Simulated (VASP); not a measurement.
TbO:

```xyz
2
Lattice="2.7838 0.0000 0.0000 0.0000 2.7838 0.0000 0.0000 0.0000 2.7838" Properties=species:S:1:pos:R:3 pbc="T T T"
Tb    0.0000    0.0000    0.0000
O     1.3919    1.3919    1.3919
```

The cell comes from a database or a generator and needn't be the stable form of this composition.

Base run:

- Program: VASP 6.6.1
- Functional: r2SCAN
- Potentials or basis: VASP PAW PBE potentials, release 64 (Tb, O)
- Cutoff: 520 eV
- k mesh: 7 × 7 × 7
- Occupations: gaussian, width 0.05 eV
- Spin: no spin polarisation
- Hubbard terms: Tb f U = 3 eV

Its results: band gap on the k mesh none (metal or under the smearing width); pressure 38.5 GPa.

**Question.** After a change of settings the same cell gave: band gap on the k mesh none (metal or under the smearing width); pressure 36.3 GPa; net moment 5.98 μB per cell; site moments Tb +5.80; O +0.01 μB. Which change was it?
A. spin from no spin polarisation to collinear spin, random start; further incar settings from ALGO = Normal; EDIFF = 1e-07 to ALGO = Normal; EDIFF = 1e-07; NBANDS = 24
B. functional from r2SCAN to PBEsol; spin from no spin polarisation to collinear spin, random start
C. spin from no spin polarisation to collinear spin, random start; hubbard terms from Tb f U = 3 eV to none
D. spin from no spin polarisation to collinear spin, ferromagnetic start; further incar settings from ALGO = Normal; EDIFF = 1e-07 to ALGO = Normal; EDIFF = 1e-06

**Answer.** B.

Caveats: the pressure on the cell as given is tens of GPa; the PAW data sets were made with another functional, which shifts forces and pressure a little; an odd number of electrons without spin polarisation forces a metal (some runs); a magnetic or distorted state may lie lower (some runs); U without spin polarisation on a metal has little footing (some runs); the magnetic or orbital state may not be the lowest (some runs); spin-orbit coupling is left out, which moves the levels of the heavy elements (some runs).

Not every run made on this cell is shown here.

Wall-clock times with 2 atoms in the input: PBEsol+U single point, 26 s; r2SCAN single point, 60 s; r2SCAN+U single point (3 runs), 63 to 80 s each. They ran on one MPI rank of Intel Xeon 6975P-C (Granite Rapids). Launch command: `mpirun -np 1 vasp_std > vasp.out`. The times give a sense of scale, and aren't a controlled comparison. The hosts were shared, so the times are rough.
